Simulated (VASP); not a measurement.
Here is the system:

```cif
data_Al
_chemical_formula_sum 'Al1'
_space_group_name_H-M_alt 'P 1'
_space_group_IT_number 1
_cell_length_a 2.85348
_cell_length_b 2.85348
_cell_length_c 2.85348
_cell_angle_alpha 60.000
_cell_angle_beta 60.000
_cell_angle_gamma 60.000
loop_
_space_group_symop_operation_xyz
  'x, y, z'
loop_
_atom_site_label
_atom_site_type_symbol
_atom_site_fract_x
_atom_site_fract_y
_atom_site_fract_z
_atom_site_occupancy
Al1 Al 0.00000 0.00000 0.00000 1
```

Level of theory: PBE GGA, VASP's PBE PAW potentials (set 64) (plane waves; VASP). Settings: 480 eV cut-off, 14×14×14 Γ-centred mesh, first-order Methfessel-Paxton smearing of 0.10 eV, potentials Al.

Each relaxation starts from this cell; other phases were not tried.

Q: The cell is relaxed at 1 GPa. What happens?

A: The volume per atom goes from 16.43 to 16.23 Å³ (-1.2 %), and the cell stays fcc; its conventional cubic cell has a = b = c = 4.019 Å, α = β = γ = 90.00°, space group Fm-3m.

Q: The cell is relaxed at 10 GPa. What happens?

A: The volume per atom goes from 16.43 to 14.84 Å³ (-9.7 %), and the cell stays fcc; its conventional cubic cell has a = b = c = 3.901 Å, α = β = γ = 90.00°, space group Fm-3m.

Failed runs are left out, and for metals the shear rows, which the mesh's noise covers.

The crystal is elemental Al in the fcc structure, given above as its primitive cell.
